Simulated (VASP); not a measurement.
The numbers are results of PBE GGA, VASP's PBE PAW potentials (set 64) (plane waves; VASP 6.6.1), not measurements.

Input for VASP

KPOINTS:
```
Automatic mesh
0
Gamma
2 1 2
0 0 0
```

### INCAR
```
SYSTEM = CsPbBr3
PREC = Accurate
ENCUT = 120
EDIFF = 1E-6
NELM = 100
ALGO = Normal
LREAL = Auto
LASPH = .TRUE.
ISMEAR = 0
SIGMA = 0.02
GGA = PE
LMAXMIX = 4
LWAVE = .FALSE.
LCHARG = .FALSE.
ISIF = 2
```

POSCAR:
```
CsPbBr3
8.3338050
  1.0000000000   0.0000000000   0.0000000000
  0.0000000000   1.4051479486   0.0000000000
  0.0000000000   0.0000000000   0.9582711619
Cs Pb Br
4 4 12
direct
  0.4398400000   0.2500000000   0.5194500000
  0.5601600000   0.7500000000   0.4805500000
  0.0601600000   0.7500000000   0.0194500000
  0.9398400000   0.2500000000   0.9805500000
  0.0000000000   0.5000000000   0.5000000000
  0.5000000000   0.5000000000   0.0000000000
  0.5000000000   0.0000000000   0.0000000000
  0.0000000000   0.0000000000   0.5000000000
  0.9937400000   0.7500000000   0.5596700000
  0.0062600000   0.2500000000   0.4403300000
  0.5062600000   0.2500000000   0.0596700000
  0.4937400000   0.7500000000   0.9403300000
  0.2010200000   0.0317000000   0.8027900000
  0.7989800000   0.9683000000   0.1972100000
  0.2989800000   0.9683000000   0.3027900000
  0.7010200000   0.0317000000   0.6972100000
  0.7010200000   0.4683000000   0.6972100000
  0.2989800000   0.5317000000   0.3027900000
  0.7989800000   0.5317000000   0.1972100000
  0.2010200000   0.4683000000   0.8027900000
```

POTCAR, in this order: Cs_sv Pb_d Br (PBE.64 set). Program: vasp_std.

Output

OSZICAR:
```
       N       E                     dE             d eps       ncg     rms          rms(c)
DAV:   1     0.772859673145E+03    0.77286E+03   -0.36829E+04  1064   0.448E+02
DAV:   2     0.103021193169E+03   -0.66984E+03   -0.65617E+03  1006   0.173E+02
DAV:   3     0.632594538549E+02   -0.39762E+02   -0.39576E+02   960   0.454E+01
DAV:   4     0.627489597035E+02   -0.51049E+00   -0.50969E+00   984   0.533E+00
DAV:   5     0.627394790932E+02   -0.94806E-02   -0.94754E-02   968   0.633E-01    0.608E+01
DAV:   6     0.841114771930E+02    0.21372E+02   -0.36239E+01   952   0.161E+01    0.342E+01
DAV:   7     0.874732982865E+02    0.33618E+01   -0.25808E+01   943   0.173E+01    0.426E+00
DAV:   8     0.875727101906E+02    0.99412E-01   -0.19688E+00   912   0.327E+00    0.227E+00
DAV:   9     0.875761254389E+02    0.34152E-02   -0.88228E-02   960   0.573E-01    0.165E+00
DAV:  10     0.875828684107E+02    0.67430E-02   -0.18184E-02   936   0.368E-01    0.745E-01
DAV:  11     0.875835309068E+02    0.66250E-03   -0.38050E-03   944   0.180E-01    0.263E-01
DAV:  12     0.875837889713E+02    0.25806E-03   -0.51844E-04   936   0.551E-02    0.178E-01
DAV:  13     0.875838013814E+02    0.12410E-04   -0.52108E-04   944   0.583E-02    0.326E-02
DAV:  14     0.875837969234E+02   -0.44581E-05   -0.47295E-05   936   0.187E-02    0.166E-02
DAV:  15     0.875837953921E+02   -0.15312E-05   -0.10699E-05   792   0.667E-03    0.661E-03
DAV:  16     0.875837956733E+02    0.28118E-06   -0.12898E-06   584   0.318E-03
   1 F= 0.87583796E+02 E0= 0.87583796E+02  d E =-.159420E-27
```

OUTCAR:
```
------------------------ aborting loop because EDIFF is reached ----------------------------------------
  FORCE on cell =-STRESS in cart. coord.  units (eV):
  Direction    XX          YY          ZZ          XY          YZ          ZX
  --------------------------------------------------------------------------------------
  Total    -1044.4648625  -1022.7534227  -1043.6831388      0.0000000      0.0000000      0.0000000
  in kB    -2147.1576922  -2102.5244197  -2145.5506644      0.0000000      0.0000000      0.0000000
  external PRESSURE =   -2131.7442588 kB  Pullay stress =       0.0000000 kB
  volume of cell :      779.36
      direct lattice vectors                 reciprocal lattice vectors
     8.333805000  0.000000000  0.000000000     0.119993208  0.000000000  0.000000000
     0.000000000 11.710229000  0.000000000     0.000000000  0.085395427  0.000000000
     0.000000000  0.000000000  7.986045000     0.000000000  0.000000000  0.125218428
 POSITION                                       TOTAL-FORCE (eV/Angst)
 -----------------------------------------------------------------------------------
      3.66554      2.92756      4.14835        -0.016248     -0.000000     -0.027509
      4.66826      8.78267      3.83769         0.016248     -0.000000      0.027509
      0.50136      8.78267      0.15533         0.016248     -0.000000     -0.027509
      7.83244      2.92756      7.83072        -0.016248     -0.000000      0.027509
      0.00000      5.85511      3.99302         0.000000     -0.000000      0.000000
      4.16690      5.85511      0.00000         0.000000     -0.000000      0.000000
      4.16690      0.00000      0.00000         0.000000     -0.000000      0.000000
      0.00000      0.00000      3.99302         0.000000     -0.000000      0.000000
      8.28164      8.78267      4.46955         0.036521     -0.000000      0.139667
      0.05217      2.92756      3.51650        -0.036521     -0.000000     -0.139667
      4.21907      2.92756      0.47653        -0.036521     -0.000000      0.139667
      4.11473      8.78267      7.50952         0.036521     -0.000000     -0.139667
      1.67526      0.37121      6.41112         0.109903     -0.096631     -0.084650
      6.65854     11.33901      1.57493        -0.109903      0.096631      0.084650
      2.49164     11.33901      2.41809        -0.109903      0.096631     -0.084650
      5.84216      0.37121      5.56795         0.109903     -0.096631      0.084650
      5.84216      5.48390      5.56795         0.109903      0.096631      0.084650
      2.49164      6.22633      2.41809        -0.109903     -0.096631     -0.084650
      6.65854      6.22633      1.57493        -0.109903     -0.096631      0.084650
      1.67526      5.48390      6.41112         0.109903      0.096631     -0.084650
 -----------------------------------------------------------------------------------
    total drift:                               -0.000000     -0.000000     -0.000000
  FREE ENERGIE OF THE ION-ELECTRON SYSTEM (eV)
  ---------------------------------------------------
  free  energy   TOTEN  =        87.5837956733 eV

  energy  without entropy=       87.5837956733  energy(sigma->0) =       87.58379567
```
(Selected blocks of OUTCAR.)

The cut-off of 120 eV is far too low for these potentials. The positive total energy and the huge negative pressure are artefacts of the small basis, not properties of CsPbBr3, and the forces aren't to be trusted either. The SCF loop still converges and doesn't reveal this. The stress carries a large Pulay error, which would pull a relaxed volume far too low.

The structure comes from a computed database's CsPbBr3 entry; how it stands against other phases isn't given here. The cell was not relaxed at this level. The k-mesh is coarse (spacing up to 0.54 per Å, 2π included), so the numbers may not be converged in it. The run is one of a series of settings (ENCUT = 120 against 300 in the base run), some of them coarse on purpose.
